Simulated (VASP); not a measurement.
Method: PBEsol GGA, VASP's PBE PAW potentials (set 64) (plane waves; VASP).

A VASP calculation is set up with these files.

**KPOINTS**
```
Automatic
0
Gamma
8 8 4
```

INCAR:
```
ALGO = Normal
EDIFF = 1E-7
ENCUT = 600
GGA = PS
ISIF = 2
ISMEAR = 0
LASPH = .TRUE.
LCHARG = .FALSE.
LREAL = .FALSE.
LWAVE = .FALSE.
NELM = 100
PREC = Accurate
SIGMA = 0.05
SYSTEM = AlN
```

### POSCAR
```
AlN
1
    1.5566497979    -2.6961965337     0.0000000000
    1.5566497979     2.6961965337     0.0000000000
    0.0000000000     0.0000000000     4.9837267432
Al N
2 2
Direct
  0.6666670000   0.3333330000   0.5000242274
  0.3333330000   0.6666670000   0.0000242274
  0.6666670000   0.3333330000   0.8819757726
  0.2851526064   0.6184866064   0.3819757726
```

POTCAR, in this order: Al N (PBE.64 set). Program: vasp_std.

The resulting files:

File OSZICAR:
```
       N       E                     dE             d eps       ncg     rms          rms(c)
DAV:   1     0.566768309242E+02    0.56677E+02   -0.82468E+03  3168   0.134E+03
DAV:   2    -0.311904121200E+02   -0.87867E+02   -0.80764E+02  4684   0.246E+02
DAV:   3    -0.356227583136E+02   -0.44323E+01   -0.44105E+01  4196   0.590E+01
DAV:   4    -0.356617720850E+02   -0.39014E-01   -0.39001E-01  3648   0.637E+00
DAV:   5    -0.356623141326E+02   -0.54205E-03   -0.54202E-03  4100   0.755E-01    0.118E+01
DAV:   6    -0.311987004956E+02    0.44636E+01   -0.15586E+01  3896   0.315E+01    0.425E+00
DAV:   7    -0.311719499667E+02    0.26751E-01   -0.59118E-01  3648   0.649E+00    0.283E+00
DAV:   8    -0.311387553905E+02    0.33195E-01   -0.76250E-02  3700   0.305E+00    0.442E-01
DAV:   9    -0.311346709421E+02    0.40844E-02   -0.15874E-02  4136   0.969E-01    0.238E-01
DAV:  10    -0.311349525932E+02   -0.28165E-03   -0.12202E-03  3752   0.296E-01    0.123E-01
DAV:  11    -0.311348872687E+02    0.65324E-04   -0.18914E-04  3768   0.121E-01    0.202E-02
DAV:  12    -0.311348879070E+02   -0.63826E-06   -0.50853E-06  3912   0.236E-02    0.653E-03
DAV:  13    -0.311348877948E+02    0.11224E-06   -0.87992E-07  3776   0.907E-03    0.155E-03
DAV:  14    -0.311348877963E+02   -0.15613E-08   -0.14744E-07  2100   0.370E-03
   1 F= -.31134888E+02 E0= -.31134888E+02  d E =-.361866E-12
```

OUTCAR:
```
------------------------ aborting loop because EDIFF is reached ----------------------------------------
  FORCE on cell =-STRESS in cart. coord.  units (eV):
  Direction    XX          YY          ZZ          XY          YZ          ZX
  --------------------------------------------------------------------------------------
  Total        0.6940402      0.3313632      0.0995245     -1.6797181      0.3281426     -0.8657161
  in kB       26.5808273     12.6907772      3.8116564    -64.3310006     12.5674318    -33.1557909
  external PRESSURE =      14.3610870 kB  Pullay stress =       0.0000000 kB
  volume of cell :       41.83
      direct lattice vectors                 reciprocal lattice vectors
     1.556649798 -2.696196534  0.000000000     0.321202624 -0.185446422  0.000000000
     1.556649798  2.696196534  0.000000000     0.321202624  0.185446422  0.000000000
     0.000000000  0.000000000  4.983726743     0.000000000  0.000000000  0.200653056
 POSITION                                       TOTAL-FORCE (eV/Angst)
 -----------------------------------------------------------------------------------
      1.55665     -0.89873      2.49198        -2.133350      0.587923      0.344199
      1.55665      0.89873      0.00012        -0.216873     -0.001053      0.050423
      1.55665     -0.89873      4.39553        -0.108252      0.019992     -0.008419
      1.40665      0.89873      1.90366         2.458474     -0.606863     -0.386203
 -----------------------------------------------------------------------------------
    total drift:                                0.000093     -0.000042      0.000521
  FREE ENERGIE OF THE ION-ELECTRON SYSTEM (eV)
  ---------------------------------------------------
  free  energy   TOTEN  =       -31.1348877963 eV

  energy  without entropy=      -31.1348877963  energy(sigma->0) =      -31.13488780
```
(Selected blocks of OUTCAR.)

**OUTCAR**
```
 val. band max:        6.1199857000   @ k =   0.0000   0.0000   0.0000

 cond. band min:      10.1301359053   @ k =   0.0000   0.0000   0.0000


 Fermi energy:         6.3409734132

 k-point     1 :       0.0000    0.0000    0.0000
  band No.  band energies     occupation
      1      -9.1154      2.00000
      2      -6.9360      2.00000
      3      -0.0024      2.00000
      4       4.9388      2.00000
      5       5.3433      2.00000
      6       5.7703      2.00000
      7       5.8757      2.00000
      8       6.1200      2.00000
      9      10.1301      0.00000
     10      12.5808      0.00000
     11      16.4186      0.00000
     12      16.9031      0.00000

 k-point     2 :       0.1250    0.0000    0.0000
  band No.  band energies     occupation
      1      -8.9141      2.00000
      2      -6.8271      2.00000
      3       0.2374      2.00000
      4       4.1679      2.00000
      5       4.9000      2.00000
      6       5.0795      2.00000
      7       5.8449      2.00000
      8       5.9971      2.00000
      9      10.9145      0.00000
     10      13.3373      0.00000
     11      15.7589      0.00000
     12      15.9068      0.00000

 k-point     3 :       0.0000    0.1250    0.0000
  band No.  band energies     occupation
      1      -8.9185      2.00000
      2      -6.8219      2.00000
      3       0.2310      2.00000
      4       4.3257      2.00000
      5       4.7652      2.00000
      6       5.1273      2.00000
      7       5.7191      2.00000
      8       6.0061      2.00000
      9      11.0144      0.00000
     10      13.2974      0.00000
     11      15.4368      0.00000
     12      16.1374      0.00000

 k-point     4 :      -0.1250    0.1250    0.0000
  band No.  band energies     occupation
      1      -8.9162      2.00000
      2      -6.8246      2.00000
      3       0.2345      2.00000
      4       4.2188      2.00000
      5       4.8714      2.00000
      6       5.1099      2.00000
...
```

The compound is AlN in the wurtzite structure. This cell was strained or had an atom moved on purpose.
